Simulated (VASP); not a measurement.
All values below come from PBEsol GGA with spin-orbit coupling, VASP's PBE PAW potentials (set 64) (plane waves; VASP).

A VASP calculation is set up with these files.

### KPOINTS
```
Automatic mesh
0
Gamma
12 12 9
0 0 0
```

**KPOINTS_OPT**
```
k-points along high-symmetry lines
5
Line-mode
Reciprocal
  0.000000   0.000000   0.000000 ! GAMMA
  0.000000   0.500000   0.000000 ! X

  0.000000   0.500000   0.000000 ! X
  0.500000   0.500000   0.000000 ! M

  0.500000   0.500000   0.000000 ! M
  0.000000   0.000000   0.000000 ! GAMMA

  0.000000   0.000000   0.000000 ! GAMMA
  0.000000   0.000000   0.500000 ! Z

  0.000000   0.000000   0.500000 ! Z
  0.000000   0.500000   0.500000 ! R

  0.000000   0.500000   0.500000 ! R
  0.500000   0.500000   0.500000 ! A

  0.500000   0.500000   0.500000 ! A
  0.000000   0.000000   0.500000 ! Z

  0.000000   0.500000   0.000000 ! X
  0.000000   0.500000   0.500000 ! R

  0.500000   0.500000   0.000000 ! M
  0.500000   0.500000   0.500000 ! A
```

### POSCAR
```
FePd
3.7064640
  0.7188859926   0.0000000000   0.0000000000
  0.0000000000   0.7188859926   0.0000000000
  0.0000000000   0.0000000000   0.9999999275
Fe Pd
1 1
Direct
  0.0000000000   0.0000000000   0.0000000000
  0.5000000000   0.5000000000   0.5000000000
```

**INCAR**
```
GGA_COMPAT=.FALSE.
LMAXMIX=4   # l cut-off of mixed one-centre charges
MAGMOM=0 0 2.9 0 0 0.3
LSORBIT=.TRUE.
LASPH=.TRUE.
PREC=Accurate
LWAVE=.FALSE.
ISMEAR=0   # Gaussian
ALGO=Normal
LORBIT=11   # lm-projected
SIGMA=0.05   # width (eV)
LCHARG=.FALSE.
ENCUT=400
SYSTEM=FePd
GGA=PS
NELM=100   # most electronic steps
EDIFF=1E-6
LREAL=.FALSE.   # projection in real space or not
```

POTCAR, in this order: Fe Pd (PBE.64 set). Program: vasp_ncl.

Question: What will the output report for the number of irreducible k-points (NKPTS), number of bands (NBANDS), largest plane-wave count, number of space-group operations, FFT grid (NGX, NGY, NGZ)?

Answer: 
| Item | Value |
|---|---|
| number of irreducible k-points (NKPTS) | 190 |
| number of bands (NBANDS) | 30 |
| largest plane-wave count | 992 |
| number of space-group operations | 8 |
| FFT grid (NGX, NGY, NGZ) | 18 × 18 × 24 |

The compound is FePd in the L1_0 structure. It was relaxed first.
